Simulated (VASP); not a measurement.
Calculation: PBE GGA, VASP's PBE PAW potentials (set 64) (plane waves; VASP). For the first row: Settings: 400 eV cut-off, 8×8×8 Γ-centred mesh, tetrahedra with Blöchl corrections, potentials Fe Ge_d.

| system | energy (eV/atom) |
|---|---|
| FeGe (B20) | -6.4766 |
| Fe (bcc) | -8.2424 |
| Ge (diamond) | -4.5176 |

The references are the elements' solids at the same level; no temperature or zero-point terms are added.

What is the formation energy per atom of FeGe?

The references average (4×(-8.2424) + 4×(-4.5176))/8 = -6.3800 eV, so the formation energy is -6.4766 − (-6.3800) = -0.097 eV/atom.
